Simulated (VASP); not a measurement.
Method: PBEsol GGA, VASP's PBE PAW potentials (set 64) (plane waves; VASP).

VASP input:

**POSCAR**
```
NbC
1
    0.0000000000     2.2236091534     2.2236091534
    2.2236091534     0.0000000000     2.2236091534
    2.2236091534     2.2236091534     0.0000000000
Nb C
1 1
Direct
  0.0000000000   0.0000000000   0.0000000000
  0.5000000000   0.5000000000   0.5000000000
```

### INCAR
```
# general
SYSTEM  = NbC
PREC    = Accurate
ENCUT   = 520
LREAL   = .FALSE.
LASPH   = .TRUE.

# electronic loop
EDIFF   = 1E-7
NELM    = 100
ALGO    = Normal
LMAXMIX = 4

# smearing
ISMEAR  = -5

# functional
GGA     = PS

# ions
ISIF    = 2

# output
LWAVE   = .FALSE.
LCHARG  = .TRUE.
LORBIT  = 11
NEDOS   = 601
```

**KPOINTS**
```
Automatic
0
gamma
  16 16 16
```

POTCAR, in this order: Nb_sv C (PBE.64 set). Program: vasp_std.

Q: What will the output report for the number of irreducible k-points (NKPTS), number of bands (NBANDS), largest plane-wave count, number of space-group operations, FFT grid (NGX, NGY, NGZ)?

A: 
| Item | Result |
|---|---|
| number of irreducible k-points (NKPTS) | 145 |
| number of bands (NBANDS) | 12 |
| largest plane-wave count | 609 |
| number of space-group operations | 48 |
| FFT grid (NGX, NGY, NGZ) | 24 × 24 × 24 |

The structure was generated: NbC was put into the rock salt type (Fm-3m), which is also its known phase. It was relaxed first, which changed the volume by -37 % from the generated starting cell, whose lattice constant was only a rough guess. The electron count is odd and the run is not spin-polarised, which forces a metal.
